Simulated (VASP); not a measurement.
A run of VASP 6.6.1 is set up as follows.

File POSCAR:

```
AlTlS2
1.0
    4.0045938007      0.0000000000      0.0000000000
    0.0000000000      4.0045938007      0.0000000000
    0.0000000000      0.0000000000      5.3291993313
Tl S Al
1 2 1
Direct
    0.0000000000      0.0000000000      0.0000000000
    0.0000000000      0.0000000000      0.5000000000
    0.5000000000      0.5000000000      0.0000000000
    0.5000000000      0.5000000000      0.5000000000
```

INCAR.step1

```
PREC     = Accurate       # precision mode
ENCUT    = 520            # plane-wave cutoff, eV
ISMEAR   = -1             # smearing method
SIGMA    = 0.02           # smearing width, eV
LREAL    = False          # projectors in reciprocal space
LASPH    = True           # aspherical terms in the spheres
NELM     = 100            # most SCF steps
NBANDS   = 22             # bands
GGA      = PE             # functional
ALGO     = Normal         # electronic algorithm
EDIFF    = 1E-4           # SCF threshold, eV
LWAVE    = True           # write WAVECAR
LCHARG   = False          # write CHGCAR
```

The input INCAR.step2:

```
PREC     = Accurate       # precision mode
ENCUT    = 520            # plane-wave cutoff, eV
EDIFF    = 1E-6           # SCF threshold, eV
ISMEAR   = -1             # smearing method
SIGMA    = 0.02           # smearing width, eV
LREAL    = False          # projectors in reciprocal space
LASPH    = True           # aspherical terms in the spheres
NELM     = 100            # most SCF steps
ALGO     = Normal         # electronic algorithm
ISIF     = 2              # what is computed and relaxed
LWAVE    = False          # write WAVECAR
LCHARG   = False          # write CHGCAR
METAGGA  = R2SCAN         # meta-GGA
LMIXTAU  = True         
NBANDS   = 22             # bands
ISTART   = 1
```

The input KPOINTS:

```
regular mesh
0
Gamma
  6 6 4
```

Potentials or basis: VASP PAW PBE potentials, release 64 (Tl_d, S, Al).

Launch:

```bash
$ cat potpaw_PBE.64/Tl_d/POTCAR potpaw_PBE.64/S/POTCAR potpaw_PBE.64/Al/POTCAR > POTCAR
$ cp INCAR.step1 INCAR
$ mpirun -np 1 vasp_std > vasp.out
$ cp INCAR.step2 INCAR
$ mpirun -np 1 vasp_std > vasp.out
```

(1) Estimate the pressure.

(2) Estimate the band gap on the k mesh.

Answers

(1) -0.1 GPa.

(2) none (metal or under the smearing width).

Caveat: the PAW data sets were made with another functional, which shifts forces and pressure a little.

The r2SCAN single point behind this (4 atoms in its input) took 3.8 min of wall time on one MPI rank of Intel Xeon Platinum 8375C (Ice Lake). The host was shared with other jobs, which can slow a run.
